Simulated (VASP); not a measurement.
A convergence study with VASP on CsPbCl₃ (cubic perovskite): one setting is varied, all else stays as given below, so the limit is that of these other settings. The cell's lengths are 1 % over those of the tabulated start and one atom is moved, so it is off equilibrium.

```
CsPbCl3
1.0
    5.66610     0.00000     0.00000
    0.00000     5.66610     0.00000
    0.00000     0.00000     5.66610
Cs Pb Cl
1 1 3
Direct
  0.00000   0.00000   0.00000
  0.50000   0.50000   0.50000
  0.50000   0.00000   0.50000
  0.00000   0.50000   0.50000
  0.51070   0.50000   0.00000
```

Calculation: PBE GGA, VASP's PBE PAW potentials (set 64) (plane waves; VASP 6.6.1). The tightest run used: 1000 eV cut-off, 5×5×5 Γ-centred mesh, Gaussian smearing of 0.050 eV, potentials Cs_sv Pb_d Cl.

Unless said otherwise, spin-orbit coupling is left out, though it shifts the bands of the heavy elements here. Gaps are read on the run's mesh, which can miss a band edge.

Task: The settings run are ENCUT = 150; ENCUT = 200; ENCUT = 250; ENCUT = 300; ENCUT = 350; ENCUT = 400; ENCUT = 450; ENCUT = 500; ENCUT = 550; ENCUT = 600; ENCUT = 650; ENCUT = 700; ENCUT = 750; ENCUT = 800; ENCUT = 850; ENCUT = 1000. From which on does the stress (every component) stay within 0.2 GPa of the tightest run?

Result: From ENCUT = 350 on: it is off by 0.12 there and by no more than 0.2 in any finer run, while ENCUT = 300 is off by 0.33.
```
setting       E (eV/atom)  pressure (GPa)  largest force (eV/Å)  gap on the mesh (eV)  plane waves  difference judged (GPa)
------------  -----------  --------------  --------------------  --------------------  -----------  -----------------------
ENCUT = 150       -2.3827          -72.84                 0.011                 3.097          772                    73.67
ENCUT = 200       -3.4773           -8.69                 0.013                 3.004         1189                     9.53
ENCUT = 250       -3.5086           -0.50                 0.011                 3.014         1647                     1.33
ENCUT = 300       -3.5095            0.51                 0.011                 3.013         2164                     0.33
ENCUT = 350       -3.5104            0.72                 0.011                 3.012         2721                     0.12
ENCUT = 400       -3.5107            0.78                 0.011                 3.012         3322                     0.05
ENCUT = 450       -3.5106            0.78                 0.011                 3.012         3958                     0.05
ENCUT = 500       -3.5107            0.78                 0.011                 3.013         4641                     0.05
ENCUT = 550       -3.5107            0.81                 0.011                 3.013         5377                     0.03
ENCUT = 600       -3.5109            0.83                 0.011                 3.013         6083                     0.01
ENCUT = 650       -3.5109            0.84                 0.011                 3.013         6864                     0.00
ENCUT = 700       -3.5109            0.83                 0.011                 3.013         7689                     0.00
ENCUT = 750       -3.5108            0.83                 0.011                 3.013         8512                     0.01
ENCUT = 800       -3.5108            0.83                 0.011                 3.013         9375                     0.01
ENCUT = 850       -3.5108            0.83                 0.011                 3.013        10255                     0.00
ENCUT = 1000      -3.5108            0.83                 0.011                 3.013        13133                     0.00
```

Left out are rungs that failed or repeat a setting and relaxations that didn't move; long series are thinned to 24 rows.

The compound is CsPbCl3 in the cubic perovskite structure, the ideal cubic form; the compound distorts at low or room temperature. The cell was not relaxed at this level, it is distorted from the ideal structure.
